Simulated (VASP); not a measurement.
VASP 6.6.1, r²SCAN single-point calculation, GeSe (strained rocksalt)

INCAR

```
LREAL = .FALSE.
NELM = 120
LCHARG = .TRUE.
NBANDS = 17
IBRION = -1
LWAVE = .FALSE.
NSW = 0
PREC = Accurate
ALGO = Normal
ISIF = 2
SIGMA = 0.02
ENCUT = 520
ISMEAR = -1
METAGGA = R2SCAN
LELF = .TRUE.
LASPH = .TRUE.
EDIFF = 1E-7
```

KPOINTS

```
KPOINTS created by Atomic Simulation Environment
0
Gamma
8 8 8
0 0 0
```

KPOINTS_OPT

```
special points
8
Reciprocal
0.0000000000 0.0000000000 0.0000000000 1
0.5000000000 0.0000000000 0.5000000000 1
0.6250000000 0.2500000000 0.6250000000 1
0.3750000000 0.3750000000 0.7500000000 1
0.5000000000 0.5000000000 0.5000000000 1
0.5000000000 0.2500000000 0.7500000000 1
0.4894210000 0.4936930000 -0.4897460000 1
-0.0174150000 0.0105790000 0.4934080000 1
```

POSCAR

```
Ge Se
 1.0000000000000000
     0.0688827582000000    2.8235555123000000    2.8235555123000000
     2.8235555123000000    0.0688827582000000    2.8235555123000000
     2.8235555123000000    2.8235555123000000    0.0688827582000000
 Ge  Se
   1   1
Cartesian
  0.0000000000000000  0.0000000000000000  0.0000000000000000
  2.8579968914000013  2.8579968914000013  2.8579968914000013
```

VASP ran with the recommended PBE PAW datasets (20 valence electrons in the cell).

Command

```
mpirun -np 1 vasp_std
```

OSZICAR

```
N       E                     dE             d eps       ncg     rms          rms(c)
DAV:   1     0.983141849116E+02    0.98314E+02   -0.10394E+04  2430   0.254E+03
DAV:   2    -0.166945244720E+02   -0.11501E+03   -0.11096E+03  2443   0.462E+02
DAV:   3    -0.307392916316E+02   -0.14045E+02   -0.13922E+02  2511   0.102E+02
DAV:   4    -0.310892890525E+02   -0.35000E+00   -0.34975E+00  2841   0.163E+01
DAV:   5    -0.310936823943E+02   -0.43933E-02   -0.43931E-02  2610   0.216E+00    0.355E+00
DAV:   6    -0.284392948697E+02    0.26544E+01   -0.51010E-01  2720   0.917E+00    0.246E+00
DAV:   7    -0.284436360503E+02   -0.43412E-02   -0.85611E-02  2812   0.262E+00    0.926E-01
DAV:   8    -0.284469997985E+02   -0.33637E-02   -0.52172E-03  2805   0.804E-01    0.237E-01
DAV:   9    -0.284475472572E+02   -0.54746E-03   -0.63885E-04  2712   0.195E-01    0.852E-02
DAV:  10    -0.284475469722E+02    0.28500E-06   -0.11980E-04  3123   0.188E-01    0.192E-02
DAV:  11    -0.284475541614E+02   -0.71892E-05   -0.13325E-05  2688   0.416E-02    0.158E-02
DAV:  12    -0.284475533222E+02    0.83921E-06   -0.82431E-06  2954   0.496E-02    0.624E-04
DAV:  13    -0.284475533217E+02    0.50159E-09   -0.25569E-07  2316   0.466E-03
   1 F= -.28447553E+02 E0= -.28447478E+02  d E =-.150151E-03
       N       E                     dE             ncg
DAV:   1     0.146885320920E+04   -0.54276E+04      285
DAV:   2     0.547923860470E+03   -0.92093E+03      288
DAV:   3     0.417184027346E+03   -0.13074E+03      323
DAV:   4     0.413198501766E+03   -0.39855E+01      355
DAV:   5     0.413153536967E+03   -0.44965E-01      384
DAV:   6     0.413152558135E+03   -0.97883E-03      315
DAV:   7     0.413152524408E+03   -0.33726E-04      384
DAV:   8     0.413152522981E+03   -0.14278E-05      298
DAV:   9     0.413152522922E+03   -0.58964E-07      319
```

From OUTCAR

```
k-points           NKPTS =     65   k-points in BZ     NKDIM =     65   number of bands    NBANDS=     17

   NELECT =      20.0000    total number of electrons

   dimension x,y,z NGX =    30 NGY =   30 NGZ =   30
   dimension x,y,z NGXF=    60 NGYF=   60 NGZF=   60

  energy-cutoff  :      520.00
  volume of cell :       43.37
      direct lattice vectors                 reciprocal lattice vectors
     0.068882758  2.823555512  2.823555512    -0.183697116  0.179322411  0.179322411
     2.823555512  0.068882758  2.823555512     0.179322411 -0.183697116  0.179322411
     2.823555512  2.823555512  0.068882758     0.179322411  0.179322411 -0.183697116

 k-points in reciprocal lattice and weights: KPOINTS created by Atomic Simulation Env
   0.00000000  0.00000000  0.00000000       0.002
   0.12500000  0.00000000 -0.00000000       0.012
   0.25000000  0.00000000 -0.00000000       0.012
   0.37500000  0.00000000 -0.00000000       0.012
   0.50000000  0.00000000 -0.00000000       0.006
   0.12500000  0.12500000  0.00000000       0.012
   0.25000000  0.12500000  0.00000000       0.023
   0.37500000  0.12500000  0.00000000       0.023
   ...

 E-fermi :   5.6016

 k-point     1 :       0.0000    0.0000    0.0000
  band No.  band energies     occupation
      1     -20.5753      2.00000
      2     -20.5753      2.00000
      3     -20.5687      2.00000
      4     -20.5673      2.00000
      5     -20.5673      2.00000
      6     -10.4246      2.00000
      7      -0.0650      2.00000
      8       2.4589      2.00000
      9       2.8832      2.00000
     10       2.8832      2.00000
     11       9.6764      0.00000
     12       9.6764      0.00000
     13       9.8465      0.00000
     14      11.4021      0.00000
     15      11.9415      0.00000
     16      11.9415      0.00000
     17      14.1534      0.00000

 k-point     2 :       0.1250    0.0000   -0.0000
  band No.  band energies     occupation
      1     -20.5758      2.00000
      2     -20.5756      2.00000
      3     -20.5680      2.00000
      4     -20.5672      2.00000
      5     -20.5666      2.00000
      6     -10.2548      2.00000
      7      -0.9568      2.00000
      8       2.5268      2.00000
      9       2.8823      2.00000
     10       3.4406      2.00000
     11       8.8120      0.00000
     12       8.8121      0.00000
     13       8.9977      0.00000
     14      11.8315      0.00000
     15      11.9219      0.00000
     16      12.4017      0.00000
     17      15.4306      0.00000

 k-point     3 :       0.2500    0.0000   -0.0000
  band No.  band energies     occupation
      1     -20.5772      2.00000
      2     -20.5765      2.00000
      3     -20.5669      2.00000
      4     -20.5661      2.00000
      5     -20.5646      2.00000
      6      -9.7778      2.00000
      7      -2.5586      2.00000
      8       2.6248      2.00000
      9       2.9106      2.00000
     10       4.2684      2.00000
     11       7.3440      0.00000
     12       7.4432      0.00000
     13       7.6696      0.00000
     14      12.3661      0.00000
     15      13.1502      0.00000
     16      13.6746      0.00000
     17      18.0979      0.00000

 k-point     4 :       0.3750    0.0000   -0.0000
  band No.  band energies     occupation
      1     -20.5787      2.00000
      2     -20.5777      2.00000
      3     -20.5667      2.00000
      4     -20.5642      2.00000
      5     -20.5625      2.00000
      6      -9.1391      2.00000
      7      -4.0090      2.00000
      8       2.7874      2.00000
      9       2.9950      2.00000
     10       4.9076      2.00000
     11       6.1994      0.00000
     12       6.4073      0.00000
     13       6.5273      0.00000
     14      13.7968      0.00000
     15      15.1004      0.00000
     16      15.6436      0.00000
     17      18.5791      0.00000

 k-point     5 :       0.5000    0.0000   -0.0000
  band No.  band energies     occupation
      1     -20.5794      2.00000
      2     -20.5782      2.00000
      3     -20.5666      2.00000
      4     -20.5634      2.00000
      5     -20.5616      2.00000
      6      -8.7789      2.00000
      7      -4.6582      2.00000
      8       2.8907      2.00000
      9       3.0544      2.00000
     10       5.4469      1.99913
     11       5.6154      0.66754
     12       5.9116      0.00000
     13       6.0127      0.00000
     14      15.4943      0.00000
     15      16.4777      0.00000
     16      17.5980      0.00000
     17      17.8410      0.00000

 k-point     6 :       0.1250    0.1250    0.0000
  band No.  band energies     occupation
      1     -20.5768      2.00000
      2     -20.5748      2.00000
      3     -20.5684      2.00000
      4     -20.5668      2.00000
      5     -20.5662      2.00000
      6     -10.2027      2.00000
      7      -1.0599      2.00000
      8       2.2252      2.00000
      9       2.5191      2.00000
     10       4.1070      2.00000
     11       7.3268      0.00000
     12       9.7412      0.00000
     13       9.8461      0.00000
     14      10.8284      0.00000
     15      12.7244      0.00000
     16      13.0710      0.00000
     17      14.4043      0.00000

 k-point     7 :       0.2500    0.1250    0.0000
  band No.  band energies     occupation
      1     -20.5784      2.00000
      2     -20.5750      2.00000
      3     -20.5681      2.00000
      4     -20.5656      2.00000
      5     -20.5648      2.00000
      6      -9.8334      2.00000
      7      -2.1364      2.00000
      8       1.9853      2.00000
      9       2.3999      2.00000
     10       4.3888      2.00000
     11       6.5698      0.00000
     12       9.0377      0.00000
     13       9.2382      0.00000
     14      10.8642      0.00000
     15      13.8114      0.00000
     16      14.2449      0.00000
     17      15.9806      0.00000

 k-point     8 :       0.3750    0.1250    0.0000
  band No.  band energies     occupation
      1     -20.5797      2.00000
      2     -20.5764      2.00000
      3     -20.5670      2.00000
      4     -20.5643      2.00000
      5     -20.5629      2.00000
      6      -9.2438      2.00000
      7      -3.4925      2.00000
      8       2.0053      2.00000
      9       2.3144      2.00000
     10       3.8447      2.00000
     11       6.8697      0.00000
     12       7.8374      0.00000
     13       8.2717      0.00000
     14      11.9668      0.00000
     15      15.2502      0.00000
     16      16.1073      0.00000
     17      18.2856      0.00000

 k-point     9 :       0.5000    0.1250   -0.0000
  band No.  band energies     occupation
      1     -20.5799      2.00000
      2     -20.5778      2.00000
      3     -20.5661      2.00000
      4     -20.5635      2.00000
      5     -20.5619      2.00000
      6      -8.7443      2.00000
      7      -4.4106      2.00000
      8       1.9027      2.00000
      9       2.3376      2.00000
     10       3.8624      2.00000
     11       6.6141      0.00000
     12       6.9476      0.00000
     13       8.0917      0.00000
     14      13.9341      0.00000
     15      16.1518      0.00000
     16      17.1838      0.00000
     17      17.7912      0.00000

 k-point    10 :      -0.3750    0.1250    0.0000
  band No.  band energies     occupation
      1     -20.5791      2.00000
      2     -20.5783      2.00000
      3     -20.5661      2.00000
      4     -20.5637      2.00000
      5     -20.5622      2.00000
      6      -8.8570      2.00000
      7      -4.2270      2.00000
      8       1.5530      2.00000
      9       2.8229      2.00000
     10       4.4649      2.00000
     11       6.0335      0.00000
     12       6.3340      0.00000
     13       8.7184      0.00000
     14      13.7454      0.00000
     15      15.1158      0.00000
     16      16.7512      0.00000
     17      18.6366      0.00000

 k-point    11 :      -0.2500    0.1250   -0.0000
  band No.  band energies     occupation
      1     -20.5782      2.00000
      2     -20.5770      2.00000
      3     -20.5667      2.00000
      4     -20.5654      2.00000
      5     -20.5633      2.00000
      6      -9.4395      2.00000
      7      -3.1192      2.00000
      8       1.5431      2.00000
      9       3.1443      2.00000
     10       4.9671      2.00000
     11       6.0633      0.00000
     12       6.3233      0.00000
     13       9.4607      0.00000
     14      12.3177      0.00000
     15      13.2486      0.00000
     16      16.2486      0.00000
     17      16.9006      0.00000

 ...

  Total        0.3801008      0.3801008      0.3801008     -0.1995610     -0.1995610     -0.1995610
  in kB       14.0403389     14.0403389     14.0403389     -7.3714748     -7.3714748     -7.3714748
  external PRESSURE =      14.0403389 kB  Pullay stress =       0.0000000 kB

 POSITION                                       TOTAL-FORCE (eV/Angst)
 -----------------------------------------------------------------------------------
      0.00000      0.00000      0.00000        -0.000000      0.000000     -0.000000
      2.85800      2.85800      2.85800         0.000000     -0.000000      0.000000
 -----------------------------------------------------------------------------------
    total drift:                               -0.000000      0.000000      0.000000

  FREE ENERGIE OF THE ION-ELECTRON SYSTEM (eV)
  ---------------------------------------------------
  free  energy   TOTEN  =       -28.4475533217 eV

  energy  without entropy=      -28.4474031703  energy(sigma->0) =      -28.44747825
```

* gap between bands v and c: -0.40 eV (bands overlap: a metal)
* least direct gap: 0.09 eV
* pressure: 1.4 GPa

Band v is the last that the valence electrons fill when counted band by band, and c is the next.

The run took about 2.4 min on one core of a shared host (Intel Xeon Platinum 8488C) and held 0.22 GiB at most.
